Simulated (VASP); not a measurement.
Level of theory: LDA (Ceperley-Alder, Perdew-Zunger), VASP's LDA PAW potentials (set 64) (plane waves; VASP).

The input files of a VASP run:

POSCAR:
```
FeS2
1
    3.3198019465     0.0000000000     0.0000000000
    0.0000000000     4.3378557611     0.0000000000
    0.0000000000     0.0000000000     5.2998212549
Fe S
2 4
Direct
  0.0000000000   0.0000000000  -0.0000000000
  0.5000000000   0.5000000000   0.5000000000
  0.0000000000   0.2069835912   0.3743405821
  0.5000000000   0.7069835912   0.1256594179
  0.5000000000   0.2930164088   0.8743405821
  0.0000000000   0.7930164088   0.6256594179
```

INCAR:
```
ALGO=Normal
EDIFF=1E-8
ENCUT=400
ISMEAR=0
LASPH=.True.
LCHARG=.False.
LEPSILON=.True.
LMAXMIX=4
LREAL=.False.
LWAVE=.False.
NELM=100
PREC=Accurate
SIGMA=0.01
SYSTEM=FeS2
```

KPOINTS:
```
Automatic mesh
0
Gamma
7 5 4
0 0 0
```

POTCAR, in this order: Fe S (LDA.64 set). Program: vasp_std.

Output of the run:

OUTCAR:
```


 HEAD OF MICROSCOPIC STATIC DIELECTRIC TENSOR (INDEPENDENT PARTICLE, excluding Hartree and local field effects)
 ------------------------------------------------------
          19.168619     0.000000     0.000000
           0.000000    22.509838     0.000000
           0.000000     0.000000    20.628028
 ------------------------------------------------------

 MACROSCOPIC STATIC DIELECTRIC TENSOR (including local field effects in DFT)
 ------------------------------------------------------
          18.729312     0.000000     0.000000
           0.000000    21.877546     0.000000
           0.000000    -0.000000    20.098424
 ------------------------------------------------------

 PIEZOELECTRIC TENSOR (including local field effects)  for field in x, y, z        (e  Angst)
          XX          YY          ZZ          XY          YZ          ZX
  --------------------------------------------------------------------------------
  x     0.00000     0.00000     0.00000     0.00000     0.00000     0.00000
  y     0.00000     0.00000     0.00000     0.00000     0.00000     0.00000
  z     0.00000     0.00000     0.00000     0.00000     0.00000     0.00000

 PIEZOELECTRIC TENSOR (including local field effects)  for field in x, y, z        (C/m^2)
          XX          YY          ZZ          XY          YZ          ZX
  --------------------------------------------------------------------------------
  x     0.00000     0.00000     0.00000     0.00000     0.00000     0.00000
  y     0.00000     0.00000     0.00000     0.00000     0.00000     0.00000
  z     0.00000     0.00000     0.00000     0.00000     0.00000     0.00000

 BORN EFFECTIVE CHARGES (including local field effects) (in |e|, cummulative output)
 ---------------------------------------------------------------------------------
 ion    1
    1    -4.15518     0.00000     0.00000
    2     0.00000    -4.94159    -0.78801
    3     0.00000    -0.69200    -5.63290
 ion    2
    1    -4.15518     0.00000     0.00000
    2     0.00000    -4.94159     0.78801
    3     0.00000     0.69200    -5.63290
 ion    3
    1     2.07759     0.00000     0.00000
    2     0.00000     2.47079    -0.25482
    3     0.00000    -0.30706     2.81645
 ion    4
    1     2.07759     0.00000     0.00000
    2     0.00000     2.47079     0.25482
    3     0.00000     0.30706     2.81645
 ion    5
    1     2.07759     0.00000     0.00000
    2     0.00000     2.47079     0.25482
    3     0.00000     0.30706     2.81645
 ion    6
    1     2.07759     0.00000     0.00000
    2     0.00000     2.47079    -0.25482
    3     0.00000    -0.30706     2.81645
```
(Selected blocks of OUTCAR.)

The dielectric response may not be converged in the k-mesh; for small gaps it tends to come out too large. Tensors are in the Cartesian frame of the cell as typed.

The compound is FeS2 in the marcasite structure. It was relaxed first, which changed the volume by -7 %. The run is not spin-polarised, so no magnetic state was tried.
